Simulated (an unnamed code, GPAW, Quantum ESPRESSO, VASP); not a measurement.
## Code comparison for BaP4Pd2 (I4/mmm, 7 atoms in the cell)

Self-consistent single point.

```
Ba(P2Pd)2
1.0
   -3.42191     3.42191     2.98690
    3.42191    -3.42191     2.98690
    3.42191     3.42191    -2.98690
Ba P Pd
1 4 2
Direct
  0.00000   0.00000   0.00000
  0.27381   0.50000   0.77381
  0.72619   0.50000   0.22619
  0.50000   0.72619   0.22619
  0.50000   0.27381   0.77381
  0.75000   0.25000   0.50000
  0.25000   0.75000   0.50000
```

Shared settings, as the unnamed code writes them: kpoints.mp_grid.grid = 6 6 6; scf.occupations.method = fermi_dirac; scf.occupations.width = 0.136 eV. Potentials and cutoffs stand in the table.

```tsv
code	model	pressure (GPa)	largest force (eV/Å)	cutoff
Quantum ESPRESSO	PBEsol, GBRV 1.5 ultrasoft (PBESOL) pseudopotentials	-2.24	0.341	40 Ry
GPAW	PBEsol, GPAW PAW datasets PBEsol (made by gpaw-setup)	-1.82	0.378	550 eV
unnamed code	PBEsol, PAW files made with PBE	-2.54	0.374	default
VASP	PBEsol, VASP's PBE PAW potentials (set 64)	-2.30	0.384	300 eV
```

On the unnamed code's run: spin polarisation is off.

The spread over the programs that give each value: pressure within 0.72 GPa; largest force within 0.043 eV/Å.

The unnamed code's pressure is given at a fixed set of plane waves, as the other plane-wave codes print theirs.

VASP's run is marked for a possible Pulay error in its stress at this cutoff; no cutoff test was made.

The starting cell comes from a database of computed structures (which also holds hypothetical and non-ambient phases and stackings), without a prior relaxation at this level.

Left out of this page: ABINIT, CP2K, FLEUR and SIESTA (not drawn, or without a comparable value).

Keys are those of the unnamed code.
